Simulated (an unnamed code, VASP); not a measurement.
# W (W(100)) in two plane-wave programs

Wanted: the spread between two codes on one cell, functional and k mesh. The structure shown is the end of the VASP relaxation below.

Program: the unnamed code. Level of theory: plane waves, with VASP 6.6.1 beside it; single point at PBE. Results are calculated unless marked as measured.

**1. The starting structure**

The cell holds 5 atoms: 5 W. Its edges and angles: a = 3.172 Å, b = 3.172 Å, c = 21.344 Å, α = 90.0°, β = 90.0°, γ = 90.0°. It derives from W. As first built, before any earlier steps moved the atoms: 5 layers of bcc W, cut at this functional's lattice. Vacuum lies along c.

As a file:

```cif
data_structure
_symmetry_space_group_name_H-M 'P 1'
_symmetry_Int_Tables_number 1
_cell_length_a 3.1721
_cell_length_b 3.1721
_cell_length_c 21.3441
_cell_angle_alpha 90.000
_cell_angle_beta 90.000
_cell_angle_gamma 90.000
_cell_volume 214.76
loop_
_atom_site_label
_atom_site_type_symbol
_atom_site_fract_x
_atom_site_fract_y
_atom_site_fract_z
_atom_site_occupancy
W1 W 0.00000 0.00000 0.35858 1
W2 W 0.50000 0.50000 0.42451 1
W3 W 0.00000 0.00000 0.50000 1
W4 W 0.50000 0.50000 0.57549 1
W5 W 0.00000 0.00000 0.64142 1
```

**2. VASP: relaxation, PBE**

This run makes the geometry at which the two programs are then compared.

Lines of VASP's logs that name or quote its potential files are left out.

INCAR

```
SYSTEM = W
PREC = Normal
ENCUT = 320
EDIFF = 1E-06
NELM = 120
ISMEAR = 1
SIGMA = 0.15
LREAL = .FALSE.
ALGO = Fast
GGA = PE
NBANDS = 21
LASPH = .TRUE.
LORBIT = 11
LWAVE = .FALSE.
LCHARG = .FALSE.
KPAR = 4
IBRION = 2
NSW = 50
ISIF = 2
EDIFFG = -0.01
POTIM = 0.4
MAXMIX = 40
```

POSCAR

```
W
1.0
    3.1720616382      0.0000000000      0.0000000000
    0.0000000000      3.1720616382      0.0000000000
    0.0000000000      0.0000000000     21.3441232764
W
5
Direct
    0.0000000000      0.0000000000      0.3513847800
    0.5000000000      0.5000000000      0.4256923900
    0.0000000000      0.0000000000      0.5000000000
    0.5000000000      0.5000000000      0.5743076100
    0.0000000000      0.0000000000      0.6486152200
```

KPOINTS

```
Automatic mesh
0
Gamma
10 10 1
0 0 0
```

PAW data sets: W (PBE family, release 64).

Started as:

```
$ mpirun -np 4 vasp_std
```

Numbers of over 12 decimals in the logs are rounded to 6 here.

Log:

```text
[banner, memory and clock lines left out]
running    4 mpi-ranks, on    1 nodes
 distrk:  each k-point on    1 cores,    4 groups
 distr:  one band on    1 cores,    1 groups

 POSCAR found type information on POSCAR W
 POSCAR found :  1 types and       5 ions
 LDA part: xc-table for (Slater+PW92), standard interpolation
 POSCAR, INCAR and KPOINTS ok, starting setup
 FFT: planning ... GRIDC
 FFT: planning ... GRID_SOFT
 FFT: planning ... GRID
 WAVECAR not read
 entering main loop
       N       E                     dE             d eps       ncg     rms          rms(c)
DAV:   1     0.104724930779E+03    0.10472E+03   -0.86654E+03   882   0.769E+02
DAV:   2    -0.497285056487E+02   -0.15445E+03   -0.14788E+03  1310   0.194E+02
DAV:   3    -0.636744170779E+02   -0.13946E+02   -0.13142E+02  1077   0.595E+01
DAV:   4    -0.647283073204E+02   -0.10539E+01   -0.10127E+01  1530   0.138E+01
DAV:   5    -0.647558576331E+02   -0.27550E-01   -0.27263E-01  1370   0.225E+00    0.414E+01
RMM:   6    -0.626629505471E+02    0.20929E+01   -0.27343E+01  1020   0.183E+01    0.203E+01
RMM:   7    -0.691618652158E+02   -0.64989E+01   -0.56903E+01  1152   0.264E+01    0.149E+01
RMM:   8    -0.594059902579E+02    0.97559E+01   -0.25544E+01  1038   0.194E+01    0.427E+00
RMM:   9    -0.596990201782E+02   -0.29303E+00   -0.42379E+00  1091   0.832E+00    0.212E+00
RMM:  10    -0.596643275280E+02    0.34693E-01   -0.44588E-01  1113   0.258E+00    0.190E+00
RMM:  11    -0.596150589238E+02    0.49269E-01   -0.16115E-01  1015   0.152E+00    0.148E+00
RMM:  12    -0.596400522073E+02   -0.24993E-01   -0.24025E-01  1075   0.148E+00    0.918E-01
RMM:  13    -0.596238619395E+02    0.16190E-01   -0.20093E-02   953   0.790E-01    0.579E-01
RMM:  14    -0.596141072550E+02    0.97547E-02   -0.40041E-02  1032   0.651E-01    0.175E-01
RMM:  15    -0.596158323488E+02   -0.17251E-02   -0.28837E-02  1135   0.481E-01    0.185E-01
RMM:  16    -0.596147542187E+02    0.10781E-02   -0.31249E-03   935   0.285E-01    0.102E-01
RMM:  17    -0.596148808461E+02   -0.12663E-03   -0.16207E-03  1192   0.136E-01    0.261E-02
RMM:  18    -0.596150229528E+02   -0.14211E-03   -0.12497E-03  1080   0.111E-01    0.555E-02
RMM:  19    -0.596149490203E+02    0.73932E-04   -0.12067E-04   956   0.574E-02    0.418E-02
RMM:  20    -0.596149481776E+02    0.84269E-06   -0.35868E-04  1069   0.571E-02    0.915E-03
RMM:  21    -0.596149687687E+02   -0.20591E-04   -0.87327E-05  1187   0.307E-02    0.150E-02
RMM:  22    -0.596149659980E+02    0.27706E-05   -0.77413E-06   782   0.955E-03    0.121E-02
RMM:  23    -0.596149640966E+02    0.19014E-05   -0.54178E-05  1104   0.245E-02    0.657E-03
RMM:  24    -0.596149644429E+02   -0.34620E-06   -0.44456E-06   716   0.115E-02
   1 F= -.59614964E+02 E0= -.59610379E+02  d E =-.596150E+02
[... from here on, the cycles between the ionic steps are left out ...]
   2 F= -.59903216E+02 E0= -.59901340E+02  d E =-.288252E+00
   3 F= -.59914595E+02 E0= -.59913214E+02  d E =-.299630E+00
   4 F= -.59914760E+02 E0= -.59913404E+02  d E =-.299795E+00
   5 F= -.59937302E+02 E0= -.59935632E+02  d E =-.225423E-01
   6 F= -.59962246E+02 E0= -.59959353E+02  d E =-.474858E-01
   7 F= -.59962977E+02 E0= -.59959814E+02  d E =-.482174E-01
   8 F= -.59963324E+02 E0= -.59960678E+02  d E =-.346986E-03
 trial-energy change:   -0.000347  1 .order   -0.000340   -0.002274    0.001593
 step:   0.9458(harm=  0.9419)  dis= 0.00413  next Energy=   -59.963650 (dE=-0.673E-03)
 bond charge predicted
       N       E                     dE             d eps       ncg     rms          rms(c)
DAV:   1    -0.599636416837E+02   -0.31801E-03   -0.62450E-02   992   0.132E+00    0.681E-02
RMM:   2    -0.599636189008E+02    0.22783E-04   -0.66414E-04   930   0.176E-01    0.899E-03
RMM:   3    -0.599636440287E+02   -0.25128E-04   -0.24747E-04  1062   0.560E-02    0.821E-03
RMM:   4    -0.599636490311E+02   -0.50024E-05   -0.40088E-05  1074   0.238E-02    0.198E-03
RMM:   5    -0.599636498742E+02   -0.84312E-06   -0.85072E-06   748   0.931E-03
   9 F= -.59963650E+02 E0= -.59960797E+02  d E =-.672560E-03
 curvature:  -0.47 expect dE=-0.225E-05 dE for cont linesearch -0.292E-06
 trial: gam=-0.01941 g(F)=  0.477E-05 g(S)=  0.000E+00 ort = 0.297E-04 (trialstep = 0.147E+01)
 search vector abs. value=  0.416E-05
 reached required accuracy - stopping structural energy minimisation
```

From OUTCAR (step 2):

```text
ion  position               nearest neighbor table
   1  0.000  0.000  0.351-   2 2.75   2 2.75   2 2.75   2 2.75   3 3.17
   2  0.500  0.500  0.426-   3 2.75   3 2.75   3 2.75   3 2.75   1 2.75   1 2.75   1 2.75   1 2.75
                             4 3.17
   3  0.000  0.000  0.500-   2 2.75   4 2.75   2 2.75   4 2.75   2 2.75   4 2.75   2 2.75   4 2.75
                             1 3.17   5 3.17
   4  0.500  0.500  0.574-   3 2.75   3 2.75   3 2.75   3 2.75   5 2.75   5 2.75   5 2.75   5 2.75
                             2 3.17
   5  0.000  0.000  0.649-   4 2.75   4 2.75   4 2.75   4 2.75   3 3.17

  LATTYP: Found a simple tetragonal cell.
 ALAT       =     3.1720616382
 C/A-ratio  =     6.7287857901

 Subroutine GETGRP returns: Found 16 space group operations
 (whereof 16 operations were pure point group operations)

The static configuration has the point symmetry D_4h.

 Found     21 irreducible k-points:

   k-points           NKPTS =     21   k-points in BZ     NKDIM =     21   number of bands    NBANDS=     21

   dimension x,y,z NGX =    14 NGY =   14 NGZ =   96
   dimension x,y,z NGXF=    28 NGYF=   28 NGZF=  192

   ENCUT  =  320.0 eV  23.52 Ry    4.85 a.u.   4.63  4.63 31.13*2*pi/ulx,y,z

   NELECT =      30.0000    total number of electrons

 k-points in reciprocal lattice and weights: Automatic mesh
   0.00000000  0.00000000  0.00000000       0.010
   0.10000000  0.00000000  0.00000000       0.040
   0.20000000  0.00000000  0.00000000       0.040
   0.30000000  0.00000000  0.00000000       0.040
   0.40000000  0.00000000  0.00000000       0.040
   0.50000000  0.00000000  0.00000000       0.020
   0.10000000  0.10000000  0.00000000       0.040
   0.20000000  0.10000000  0.00000000       0.080
   0.30000000  0.10000000  0.00000000       0.080
[...]
0.50000000  0.40000000  0.00000000       0.040
   0.50000000  0.50000000  0.00000000       0.010

 average (electrostatic) potential at core
       1 -45.1974       2 -45.1590       3 -45.5016       4 -45.1590       5 -45.1974

 E-fermi :   0.3326

 k-point     1 :       0.0000    0.0000    0.0000
  band No.  band energies     occupation
    ...
     14      -0.0224      2.00412
     15       0.0270      2.01414
     16       0.1098      2.05661
     17       0.3243      1.09360
     18       0.3243      1.09359
     19       0.6042     -0.02807
     20       1.8765     -0.00000
     21       1.8868     -0.00000

 k-point     2 :       0.1000    0.0000    0.0000
  band No.  band energies     occupation
    ...
     12      -0.4050      2.00000
     13      -0.2805      2.00000
     14      -0.2036      2.00001
     15      -0.1353      2.00009
     16       0.1885      2.04110
     17       0.5858     -0.03814
     18       0.8070     -0.00007
     19       1.1400     -0.00000
     20       1.2446     -0.00000
     21       1.6252     -0.00000

 k-point     3 :       0.2000    0.0000    0.0000
  band No.  band energies     occupation
    ...
     11      -1.3566      2.00000
     12      -0.9250      2.00000
     13      -0.5964      2.00000
     14      -0.3707      2.00000
     15      -0.3065      2.00000
     16       0.8197     -0.00004
     17       1.0780     -0.00000
     18       1.0869     -0.00000
     19       1.2343     -0.00000
     20       1.5150     -0.00000
    ...

  Total       -4.2254469     -4.2254469     -0.2875598      0.0000000      0.0000000      0.0000000
  in kB      -31.5225739    -31.5225739     -2.1452468      0.0000000      0.0000000      0.0000000
  external PRESSURE =     -21.7301316 kB  Pullay stress =       0.0000000 kB

  energy-cutoff  :      320.00
  volume of cell :      214.76
      direct lattice vectors                 reciprocal lattice vectors
     3.172061638  0.000000000  0.000000000     0.315252386  0.000000000  0.000000000
     0.000000000  3.172061638  0.000000000     0.000000000  0.315252386  0.000000000
     0.000000000  0.000000000 21.344123276     0.000000000  0.000000000  0.046851304

 POSITION                                       TOTAL-FORCE (eV/Angst)
 -----------------------------------------------------------------------------------
      0.00000      0.00000      7.65366        -0.000000     -0.000000     -0.007681
      1.58603      1.58603      9.06085        -0.000000      0.000000     -0.001687
      3.17206      0.00000     10.67206        -0.000000      0.000000     -0.000000
      1.58603      1.58603     12.28327        -0.000000      0.000000      0.001687
      3.17206      0.00000     13.69047         0.000000     -0.000000      0.007681
 -----------------------------------------------------------------------------------
    total drift:                                0.000000     -0.000000     -0.000000

  FREE ENERGIE OF THE ION-ELECTRON SYSTEM (eV)
  ---------------------------------------------------
  free  energy   TOTEN  =       -59.9636498742 eV

  energy  without entropy=      -59.9550905347  energy(sigma->0) =      -59.96079676

 reached required accuracy - stopping structural energy minimisation

 total charge
# of ion       s       p       d       tot
------------------------------------------
    1        0.673   0.430   4.139   5.242
    2        0.707   0.705   4.277   5.689
    3        0.674   0.695   4.171   5.540
    4        0.707   0.705   4.277   5.689
    5        0.673   0.430   4.139   5.242
--------------------------------------------------
tot          3.432   2.965  21.005  27.403

[... 3 further parts left out ...]
```

The data set W keeps the semicore shell frozen, which is cheaper and a little less accurate. The run keeps the 16 symmetry operations of its start, so it cannot find a distortion of lower symmetry.

**3. The unnamed code: single point, PBE**

The unnamed code runs on its default PAW (the set named soft_2) files.

The same cell, functional, mesh and smearing now go to the unnamed code, which takes its cutoff from its data sets.

input.yaml

```yaml
crystal:
  lattice:
    - [3.17206164, 0.0, 0.0]
    - [0.0, 3.17206164, 0.0]
    - [0.0, 0.0, 21.34412328]
  atoms:
    - { symbol: W, position: [0.0, 0.0, 0.35858384] }
    - { symbol: W, position: [0.5, 0.5, 0.42451286] }
    - { symbol: W, position: [0.0, 0.0, 0.5] }
    - { symbol: W, position: [0.5, 0.5, 0.57548714] }
    - { symbol: W, position: [0.0, 0.0, 0.64141616] }
hamiltonian:
  xc: pbe
  pseudopotentials: { kind: paw }
kpoints:
  mp_grid: { grid: [10, 10, 1] }
scf:
  occupations: { method: methfessel_paxton, width: 0.15 }
  n_extra_bands: 5
output:
  forces: true
  eigenvalues: true
```

Started as:

```
$ dft run input.yaml --threads 4 --pin off --max-ram 9216MiB --backend cpu --events-out ev --progress --plain --runs-dir out
```

Log:

```text
scf.n_extra_bands = 5 over 35 filled bands (N_el = 70.0): the run solves 40 bands
Engine: dft, aarch64-unknown-linux-gnu
Pseudopotentials: kind: paw
Pseudopotential: W, paw, valence charge 14, recommended cutoff 420 eV (normal), W.paw
Functional definition: PBE
  parameter kappa = 0.804
  parameter beta = 0.066725
  exchange = pbe_x(kappa = kappa, mu = beta*pi^2/3)
  correlation = pbe_c(beta = beta)
Crystal: 5 atoms, lattice volume = 214.764 Å³
Basis set: ecut = 420 eV, 4239 PW (Γ), exchange–correlation on 48×48×288 points (8 copies of the dense FFT grid, shifted against one another)
Bands: 40, of which v1, the nominal top of the filled ones, is band 35 counted from 1 (34 counted from 0)
Symmetry: 16 space group operations
Space group: P4/mmm (ITA 123), of the structure as read, at distance tolerance 6.0e-5 Å
k-points: 21 of 100
Non-local potential: W, projectors of the file, l = 0: 3, l = 1: 2, l = 2: 2, l = 3: 1
PAW form: soft (Blöchl's): semilocal exchange-correlation on the pseudo side does not see the compensation charge
PAW one-centre angular grid: W, 590 points (default); XC on 64 Gauss nodes
Initial density: superposition of atomic densities (neutral atoms: chi_scale 0, normalization atom), corrected by the library's trained network
Initial wavefunctions: pseudopotential atomic-orbital guess
Functional: x = pbe(κ = 0.804, μ = 0.219515), c = pbe(β = 0.066725)
SCF iter   1: F=—  HF=-51919.037483 eV  |F-HF|=—  |Δ(HF+E_count)|=         —  Δρ=7.00e-3  dr2=5.23e-1  ethr=1.77e-3  ⟨swp⟩=8.5  Hψ=4082  notcnv=0
preconditioner: auto → LDOS  [metal: Δε(μ)=0.001 eV  Ē_g=4.092 eV  σ=0.150 eV  W_gap=0.01  n_scr=42 (ndim 8)  ℏωp=13.9 eV  f_vac=0.541  D(μ)=7.37/eV (n_scr^D=60)  β→1.0]
SCF iter   2: F=—  HF=-51919.004539 eV  |F-HF|=—  |Δ(HF+E_count)|=   3.29e-2  S|Δr|=    0.00e0  Δρ=5.02e-3  dr2=1.26e-1  ethr=7.47e-4  ⟨swp⟩=2.3  Hψ=1379  notcnv=0  defer=6
SCF iter   3: F=—  HF=-51918.995584 eV  |F-HF|=—  |Δ(HF+E_count)|=   8.96e-3  S|Δr|=    0.00e0  Δρ=1.33e-3  dr2=1.57e-2  ethr=1.80e-4  ⟨swp⟩=2.0  Hψ=1161  notcnv=0  defer=6
SCF iter   4: F=—  HF=-51918.995643 eV  |F-HF|=—  |Δ(HF+E_count)|=   5.92e-5  S|Δr|=    0.00e0  Δρ=3.56e-4  dr2=7.12e-4  ethr=2.25e-5  ⟨swp⟩=2.1  Hψ=1083  notcnv=0  defer=6
SCF iter   5: F=—  HF=-51918.995775 eV  |F-HF|=—  |Δ(HF+E_count)|=   1.32e-4  S|Δr|=    0.00e0  Δρ=1.32e-4  dr2=2.90e-5  ethr=1.02e-6  ⟨swp⟩=2.9  Hψ=1273  notcnv=0  defer=6
SCF iter   6: F=—  HF=-51918.996023 eV  |F-HF|=—  |Δ(HF+E_count)|=   2.48e-4  S|Δr|=    0.00e0  Δρ=4.31e-5  dr2=4.09e-6  ethr=4.15e-8  ⟨swp⟩=2.9  Hψ=1582  notcnv=0
SCF iter   7: F=—  HF=-51918.996030 eV  |F-HF|=—  |Δ(HF+E_count)|=   6.12e-6  S|Δr|=    0.00e0  Δρ=1.24e-5  dr2=4.98e-7  ethr=5.84e-9  ⟨swp⟩=3.0  Hψ=1550  notcnv=0
SCF iter   8: F=-51918.996030 eV  HF=-51918.996030 eV  |F-HF|=1.99e-8  |Δ(HF+E_count)|=   5.26e-7  S|Δr|=    0.00e0  Δρ=3.05e-6  dr2=4.53e-8  ethr=1.43e-10  ⟨swp⟩=10.8  Hψ=4217  notcnv=0
SCF 1 converged in 8 iterations: F = -51918.996030 eV  dr2 = 4.53e-8
  greatest PAW one-centre occupation: 1.000 electrons in one spin orbital (limit 2), on the W atom at site 2 (counted from 0), in its partial waves of l = 0
SCF converged after 8 iterations
Stability not checked: this state was not tested for a lower state beside it, because cold or Methfessel-Paxton smearing, or corrected tetrahedra, fill the levels in a way that the test cannot read (fill_not_monotonic; see scf.lower_state_search)
Free energy (F): -51918.996030 eV
Harris-Foulkes:  -51918.996030 eV  (|F-HF|=1.99e-8)
Internal energy: -51918.987112 eV  (E = F + TS)
E sigma→0 (E₀):  -51918.993801 eV
Entropy (-TS):   -0.008918 eV (-1.784 meV/atom)
Fermi energy:    5.812142 eV
--- Per-component energies (eV) ---
  E_band       = -1564.245949
  E_kinetic    = 2243.559544
  E_local      = -67840.370289  (includes V_loc(G=0)·N_el)
  E_nonlocal   = 8.682108
  E_hartree    = 32917.971825
  E_xc         = -1329.022650
  E_vxc        = -1186.488896  (∫ρ·V_xc dr)
  E_paw        = -42813.365601  (= ΣΔE_a)
  E_vpaw       = -625.623542  (= ΣTr[D̂ρ^β])
  E_aug_tail   = -0.000288  (compensation charges beyond the density's cutoff)
  E_ewald      = 24893.558239
  E_smearing   = -0.008918  (= −TS)
  E_closure    = -0.000000  (closes the sum)
  Σ components = -51918.996030   (vs F -51918.996030, Δ=0.00e0)
--- Forces (eV/Å), atoms counted from 1 ---
  atom   1  W      0.00000000     0.00000000    -0.31951670
  atom   2  W      0.00000000     0.00000000     0.11564512
  atom   3  W     -0.00000000     0.00000000     0.00000000
  atom   4  W      0.00000000     0.00000000    -0.11564512
  atom   5  W      0.00000000     0.00000000     0.31951670
  max |Σ_I F_I| component: 4.93e-32 eV/Å
--- Band table (eV; the first three rows and the last of 21) ---
  k-point 0: bands = [... 31 lower, 5.1673, 5.1673, 5.4648, 5.5022, 5.5993, 5.8094, 5.8094, 6.0649, ... 1 higher]
  k-point 1: bands = [... 31 lower, 5.0721, 5.2047, 5.2807, 5.3492, 5.6715, 6.0649, 6.2868, 6.6151, ... 1 higher]
  k-point 2: bands = [... 31 lower, 4.5491, 4.8830, 5.1119, 5.1767, 6.3004, 6.5662, 6.5671, 6.7148, ... 1 higher]
  k-point 20: bands = [... 31 lower, 4.7086, 4.7086, 7.4754, 7.4754, 7.5054, 7.7133, 8.1142, 8.1142, ... 1 higher]
```

Wall time 2.6 s (4 threads of Arm Neoverse V1, shared host); peak memory 0.6 GiB.

In the SCF lines HF is the Harris–Foulkes energy and dr2 the Hartree energy of the density residual, in eV; the loop may stop once dr2 is under the threshold and the program's other checks hold. Hψ counts applications of the Hamiltonian.

**4. Comparison**

Known differences besides the PAW data sets themselves: the data sets hold 70 valence electrons in the unnamed code (default PAW (the set named soft_2) files) and 30 in VASP; the cutoff is 420 eV in the unnamed code and 320 eV in VASP (PREC = Normal). Total energies have different zeros and are not compared.

At this near-relaxed geometry the largest component of a force difference is 312 meV/Å.

**5. Looking for the cause**

The difference is large enough to ask for its cause, so further runs change the set-up of one program at a time, as the table lists.

```
                                        run  r.m.s. force difference (meV/Å)
                                   as above                              122
   unnamed's larger PAW set (cutoff 880 eV)                              128
norm-conserving potentials (cutoff 1007 eV)                              126
```

Wall times of the further runs, in the table's order: the unnamed code 16 s and the unnamed code 11 s, on 4 threads of Arm Neoverse V1, shared host.

**6. Summary of results**

```json
{"r.m.s. force difference (single point, PBE)": "122 meV/Å"}
```

**Reading.** The r.m.s. force difference is 122 meV/Å (single point, PBE), beyond the 12 meV/Å picked in this series as the mark of a large difference. For single point, PBE: no further run halves the r.m.s. force difference; only the unnamed code's side was varied, and the unnamed code's runs with other potentials lie closer to each other than to VASP, which for this quantity points to VASP's side; this was not tested here. How closely two codes agree says nothing of how well the functional describes the real material.

[Lines on the potential files, build, host, timing and source positions are cut from VASP's logs without a mark.]

[Logs are printed without paths, hosts, clocks, repeated set-up lines and the standing remarks that a program may print on its own settings, such as how far it seeks lower states.]

[Hosts, paths, dates, database ids (printed as entryN), source tags and the programs' standing remarks are cut or masked in the printed files.]
